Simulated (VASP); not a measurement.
Computed with PBE GGA, VASP's PBE PAW potentials (set 64) (plane waves; VASP).

Input for VASP

File POSCAR:
```
FeNi3
3.51450
  1.0000000000   0.0000000000   0.0000000000
  0.0000000000   1.4142134016   0.0000000000
  0.0000000000   0.0000000000   4.6309574619
Fe Ni
3 9
direct
  0.0000000000   0.4581630000   0.3843260000
  0.0000000000   0.9581630000   0.5385580000
  0.0000000000   0.4581630000   0.6927900000
  0.5000000000   0.2081630000   0.3072100000
  0.5000000000   0.7081630000   0.3072100000
  0.0000000000   0.9581630000   0.3843260000
  0.5000000000   0.7081630000   0.4614420000
  0.5000000000   0.2081630000   0.4614420000
  0.0000000000   0.4581630000   0.5385580000
  0.5000000000   0.2081630000   0.6156740000
  0.5000000000   0.7081630000   0.6156740000
  0.0000000000   0.9581630000   0.6927900000
```

INCAR:
```
SYSTEM = FeNi3
PREC = Accurate; ENCUT = 300; LREAL = F
LASPH = T
EDIFF = 1E-6; NELM = 100; ALGO = Normal
LMAXMIX = 4
ISMEAR = 0; SIGMA = 0.05
GGA = PE
MAGMOM = 3*1.0 9*0.5
ISPIN = 2
ISIF = 2
LWAVE = F; LCHARG = F; LORBIT = 11
```

### KPOINTS
```
Automatic mesh
0
Gamma
5 3 1
0 0 0
```

POTCAR, in this order: Fe Ni (PBE.64 set). Program: vasp_std.

Output

File OSZICAR:
```
       N       E                     dE             d eps       ncg     rms          rms(c)
DAV:   1     0.701342952935E+03    0.70134E+03   -0.36848E+04  1736   0.121E+03
DAV:   2    -0.191931725546E+02   -0.72054E+03   -0.68851E+03  1736   0.328E+02
DAV:   3    -0.780441721374E+02   -0.58851E+02   -0.53460E+02  1880   0.127E+02
DAV:   4    -0.798507919944E+02   -0.18066E+01   -0.17535E+01  1864   0.240E+01
DAV:   5    -0.799068109479E+02   -0.56019E-01   -0.55979E-01  2304   0.347E+00    0.342E+01
DAV:   6    -0.117483521055E+03   -0.37577E+02   -0.23076E+02  2200   0.174E+02    0.855E+01
DAV:   7    -0.820443301815E+02    0.35439E+02   -0.95221E+01  2064   0.117E+02    0.483E+01
DAV:   8    -0.884790840231E+02   -0.64348E+01   -0.70951E+01  2536   0.137E+02    0.611E+01
DAV:   9    -0.869405356209E+02    0.15385E+01   -0.50968E+01  2368   0.108E+02    0.656E+01
DAV:  10    -0.701134115744E+02    0.16827E+02   -0.46341E+01  2664   0.761E+01    0.302E+01
DAV:  11    -0.720091752873E+02   -0.18958E+01   -0.25180E+01  2504   0.578E+01    0.370E+01
DAV:  12    -0.705095878540E+02    0.14996E+01   -0.14878E+01  2264   0.587E+01    0.374E+01
DAV:  13    -0.686087227850E+02    0.19009E+01   -0.20986E+01  2112   0.424E+01    0.218E+01
DAV:  14    -0.675870304073E+02    0.10217E+01   -0.50832E+00  2248   0.334E+01    0.155E+01
DAV:  15    -0.677396516132E+02   -0.15262E+00   -0.15034E+00  2088   0.156E+01    0.149E+01
DAV:  16    -0.677540634645E+02   -0.14412E-01   -0.19648E-01  1776   0.294E+00    0.152E+01
DAV:  17    -0.681677139016E+02   -0.41365E+00   -0.32733E-01  2624   0.595E+00    0.184E+01
DAV:  18    -0.681683858908E+02   -0.67199E-03   -0.74950E-01  2232   0.123E+01    0.164E+01
DAV:  19    -0.681431563091E+02    0.25230E-01   -0.35241E-01  2184   0.841E+00    0.168E+01
DAV:  20    -0.682087139577E+02   -0.65558E-01   -0.71376E-02  1936   0.294E+00    0.171E+01
DAV:  21    -0.680657566877E+02    0.14296E+00   -0.68608E-02  2496   0.281E+00    0.163E+01
DAV:  22    -0.679704201834E+02    0.95337E-01   -0.15799E-01  2384   0.395E+00    0.154E+01
DAV:  23    -0.678828972796E+02    0.87523E-01   -0.36771E-01  2776   0.552E+00    0.144E+01
DAV:  24    -0.679142802226E+02   -0.31383E-01   -0.21895E-01  2256   0.394E+00    0.135E+01
DAV:  25    -0.679957864778E+02   -0.81506E-01   -0.32604E-01  2720   0.561E+00    0.113E+01
DAV:  26    -0.681054436691E+02   -0.10966E+00   -0.20996E-01  2312   0.484E+00    0.114E+01
DAV:  27    -0.681001208400E+02    0.53228E-02   -0.75267E-01  2632   0.683E+00    0.123E+01
DAV:  28    -0.683136367151E+02   -0.21352E+00   -0.51476E-01  2248   0.538E+00    0.113E+01
DAV:  29    -0.683882677260E+02   -0.74631E-01   -0.21738E-01  2488   0.395E+00    0.110E+01
DAV:  30    -0.684147911241E+02   -0.26523E-01   -0.21691E-01  2760   0.532E+00    0.856E+00
DAV:  31    -0.684533453433E+02   -0.38554E-01   -0.31892E-01  2376   0.486E+00    0.627E+00
DAV:  32    -0.684571155174E+02   -0.37702E-02   -0.17023E-01  2168   0.398E+00    0.551E+00
DAV:  33    -0.685018775955E+02   -0.44762E-01   -0.81324E-02  2408   0.267E+00    0.430E+00
DAV:  34    -0.685341346646E+02   -0.32257E-01   -0.42108E-02  2200   0.133E+00    0.405E+00
DAV:  35    -0.685450951567E+02   -0.10960E-01   -0.25356E-02  2304   0.104E+00    0.373E+00
DAV:  36    -0.685624697631E+02   -0.17375E-01   -0.22922E-02  2216   0.115E+00    0.371E+00
DAV:  37    -0.685797883252E+02   -0.17319E-01   -0.49909E-02  2376   0.193E+00    0.330E+00
DAV:  38    -0.685375785528E+02    0.42210E-01   -0.22912E-01  2792   0.510E+00    0.226E+00
DAV:  39    -0.685704233494E+02   -0.32845E-01   -0.40194E-02  1840   0.141E+00    0.207E+00
DAV:  40    -0.685951330139E+02   -0.24710E-01   -0.44345E-02  2424   0.257E+00    0.137E+00
DAV:  41    -0.686258003157E+02   -0.30667E-01   -0.15947E-02  1968   0.846E-01    0.103E+00
DAV:  42    -0.686536479711E+02   -0.27848E-01   -0.10808E-02  2248   0.683E-01    0.753E-01
DAV:  43    -0.686696072277E+02   -0.15959E-01   -0.63619E-03  2240   0.533E-01    0.741E-01
DAV:  44    -0.686792657014E+02   -0.96585E-02   -0.32647E-03  2240   0.328E-01    0.725E-01
DAV:  45    -0.686895108020E+02   -0.10245E-01   -0.43660E-03  2408   0.437E-01    0.774E-01
DAV:  46    -0.687134443154E+02   -0.23934E-01   -0.23402E-02  2280   0.118E+00    0.758E-01
DAV:  47    -0.687335985420E+02   -0.20154E-01   -0.13281E-02  2320   0.783E-01    0.658E-01
DAV:  48    -0.687371345429E+02   -0.35360E-02   -0.19551E-03  1976   0.355E-01    0.539E-01
DAV:  49    -0.687400952498E+02   -0.29607E-02   -0.16361E-03  2520   0.270E-01    0.495E-01
DAV:  50    -0.687407823135E+02   -0.68706E-03   -0.57302E-04  2544   0.170E-01    0.478E-01
DAV:  51    -0.687410316025E+02   -0.24929E-03   -0.80088E-04  2688   0.277E-01    0.409E-01
DAV:  52    -0.687401378109E+02    0.89379E-03   -0.11516E-03  2776   0.339E-01    0.297E-01
DAV:  53    -0.687403185510E+02   -0.18074E-03   -0.73523E-04  2504   0.282E-01    0.162E-01
DAV:  54    -0.687408980014E+02   -0.57945E-03   -0.60240E-04  2240   0.220E-01    0.115E-01
DAV:  55    -0.687415826887E+02   -0.68469E-03   -0.49092E-04  2456   0.157E-01    0.102E-01
DAV:  56    -0.687424773440E+02   -0.89466E-03   -0.29495E-04  2456   0.179E-01    0.739E-02
DAV:  57    -0.687434503179E+02   -0.97297E-03   -0.22915E-04  2056   0.109E-01    0.783E-02
DAV:  58    -0.687437544865E+02   -0.30417E-03   -0.19307E-04  2152   0.942E-02    0.693E-02
DAV:  59    -0.687438176758E+02   -0.63189E-04   -0.77068E-05  2376   0.745E-02    0.436E-02
DAV:  60    -0.687439225360E+02   -0.10486E-03   -0.12408E-04  2496   0.820E-02    0.312E-02
DAV:  61    -0.687440114235E+02   -0.88887E-04   -0.38165E-05  2448   0.460E-02    0.186E-02
DAV:  62    -0.687440803732E+02   -0.68950E-04   -0.12128E-05  1856   0.268E-02    0.142E-02
DAV:  63    -0.687441322163E+02   -0.51843E-04   -0.10423E-05  1648   0.204E-02    0.122E-02
DAV:  64    -0.687441687376E+02   -0.36521E-04   -0.14998E-05  1856   0.207E-02    0.784E-03
DAV:  65    -0.687441852195E+02   -0.16482E-04   -0.57741E-06  1584   0.136E-02    0.738E-03
DAV:  66    -0.687441887397E+02   -0.35202E-05   -0.14356E-06  1192   0.917E-03    0.601E-03
DAV:  67    -0.687441929304E+02   -0.41907E-05   -0.10332E-06  1168   0.856E-03    0.518E-03
DAV:  68    -0.687441943001E+02   -0.13697E-05   -0.12909E-06  1192   0.788E-03    0.349E-03
DAV:  69    -0.687441953054E+02   -0.10052E-05   -0.47880E-07  1152   0.481E-03    0.213E-03
DAV:  70    -0.687441954493E+02   -0.14395E-06   -0.19315E-07   976   0.324E-03
   1 F= -.68744195E+02 E0= -.68730117E+02  d E =-.281574E-01  mag=    10.6090
```

File OUTCAR:
```
------------------------ aborting loop because EDIFF is reached ----------------------------------------
  FORCE on cell =-STRESS in cart. coord.  units (eV):
  Direction    XX          YY          ZZ          XY          YZ          ZX
  --------------------------------------------------------------------------------------
  Total       -7.6444218     -3.9804363     -4.1424190      0.0000000      0.0000000      0.0000000
  in kB      -43.0803122    -22.4318386    -23.3446962      0.0000000      0.0000000      0.0000000
  external PRESSURE =     -29.6189490 kB  Pullay stress =       0.0000000 kB
  volume of cell :      284.30
      direct lattice vectors                 reciprocal lattice vectors
     3.514500000  0.000000000  0.000000000     0.284535496  0.000000000  0.000000000
     0.000000000  4.970253000  0.000000000     0.000000000  0.201197001  0.000000000
     0.000000000  0.000000000 16.275500000     0.000000000  0.000000000  0.061442045
 POSITION                                       TOTAL-FORCE (eV/Angst)
 -----------------------------------------------------------------------------------
      0.00000      2.27719      6.25510         0.000000      0.000000     -0.643534
      0.00000      4.76231      8.76530         0.000000      0.000000      0.303054
      0.00000      2.27719     11.27550         0.000000      0.000000     -0.527533
      1.75725      1.03462      5.00000         0.000000      0.104119      0.503617
      1.75725      3.51975      5.00000         0.000000     -0.104119      0.503617
      0.00000      4.76231      6.25510         0.000000      0.000000     -0.243623
      1.75725      3.51975      7.51020         0.000000      0.134241     -0.002817
      1.75725      1.03462      7.51020         0.000000     -0.134241     -0.002817
      0.00000      2.27719      8.76530         0.000000      0.000000      0.175815
      1.75725      1.03462     10.02040         0.000000     -0.015816      0.330834
      1.75725      3.51975     10.02040         0.000000      0.015816      0.330834
      0.00000      4.76231     11.27550         0.000000      0.000000     -0.727447
 -----------------------------------------------------------------------------------
    total drift:                               -0.000000     -0.001307     -0.000149
  FREE ENERGIE OF THE ION-ELECTRON SYSTEM (eV)
  ---------------------------------------------------
  free  energy   TOTEN  =       -68.7441954493 eV

  energy  without entropy=      -68.7160380010  energy(sigma->0) =      -68.73011673

 total charge

# of ion       s       p       d       tot
------------------------------------------
    1        0.474   0.482   6.109   7.064
    2        0.464   0.487   6.231   7.182
    3        0.458   0.322   6.064   6.844
    4        0.472   0.302   8.318   9.092
    5        0.472   0.302   8.318   9.092
    6        0.498   0.483   8.306   9.287
    7        0.508   0.514   8.317   9.339
    8        0.508   0.514   8.317   9.339
    9        0.508   0.512   8.328   9.349
   10        0.505   0.496   8.297   9.298
   11        0.505   0.496   8.297   9.298
   12        0.469   0.309   8.342   9.120
--------------------------------------------------
tot          5.843   5.219  93.242 104.304

 magnetization (x)

# of ion       s       p       d       tot
------------------------------------------
    1        0.013  -0.005   2.868   2.875
    2       -0.007  -0.016  -0.079  -0.102
    3        0.032   0.004   3.097   3.134
    4       -0.009  -0.020   0.779   0.750
    5       -0.009  -0.020   0.779   0.750
    6       -0.015  -0.027   0.555   0.513
    7       -0.008  -0.026   0.410   0.375
    8       -0.008  -0.026   0.410   0.375
    9       -0.011  -0.024   0.431   0.396
   10       -0.010  -0.033   0.489   0.446
   11       -0.010  -0.033   0.489   0.446
   12       -0.004  -0.013   0.660   0.644
--------------------------------------------------
tot         -0.047  -0.240  10.888  10.601
```
(Selected blocks of OUTCAR.)

At this cut-off the stress carries a Pulay error, which pulls relaxed volumes low. The cell holds a wide vacuum, so values per volume refer to the whole cell.

The cell is a sheet with vacuum, built from a generated structure.

From these low starting moments the middle Fe atom (ion 2) ended almost without a moment, while the other two carry about 3 μB. This is probably a higher magnetic state than the ferromagnet with large moments on all Fe atoms, so the energy, forces and stress belong to this state only. A run from larger starting moments should be compared.
